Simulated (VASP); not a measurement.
Input:

```cif
data_Br4K4
_chemical_formula_sum 'K4 Br4'
_space_group_name_H-M_alt 'Fm-3m'
_space_group_IT_number 225
_space_group_name_Hall '-F 4 2 3'
_cell_length_a 6.60623
_cell_length_b 6.60623
_cell_length_c 6.60623
_cell_angle_alpha 90.000
_cell_angle_beta 90.000
_cell_angle_gamma 90.000
loop_
_atom_site_label
_atom_site_type_symbol
_atom_site_symmetry_multiplicity
_atom_site_Wyckoff_symbol
_atom_site_fract_x
_atom_site_fract_y
_atom_site_fract_z
_atom_site_occupancy
K1 K 4 a 0.00000 0.00000 0.00000 1
Br1 Br 4 b 0.50000 0.50000 0.50000 1
```
(The calculation used a cell of 2 atoms; values per cell refer to that cell.)

All values below come from r2SCAN meta-GGA, VASP's PBE PAW potentials (set 64) (plane waves; VASP). Numerical set-up: 480 eV cut-off, 6×6×6 Γ-centred mesh, Gaussian smearing of 0.050 eV, potentials K_sv Br.

Each relaxation starts from this cell; other phases were not tried.

Problem. The cell is relaxed at 2 GPa. What happens?

Solution. The volume per atom goes from 36.04 to 32.70 Å³ (-9.3 %), and the cell becomes a = 6.396 Å, b = 6.396 Å, c = 6.396 Å, α = 90.00°, β = 90.00°, γ = 90.00°, space group Fm-3m. The gap on the mesh goes from 5.07 to 5.37 eV.

Problem. The cell is relaxed at 10 GPa. What happens?

Solution. The volume per atom goes from 36.04 to 26.76 Å³ (-25.8 %), and the cell becomes a = 5.982 Å, b = 5.982 Å, c = 5.982 Å, α = 90.00°, β = 90.00°, γ = 90.00°, space group Fm-3m. The gap on the mesh goes from 5.07 to 5.79 eV.

Failed runs are left out, and for metals the shear rows, which the mesh's noise covers.

The compound is KBr in the rock salt structure.
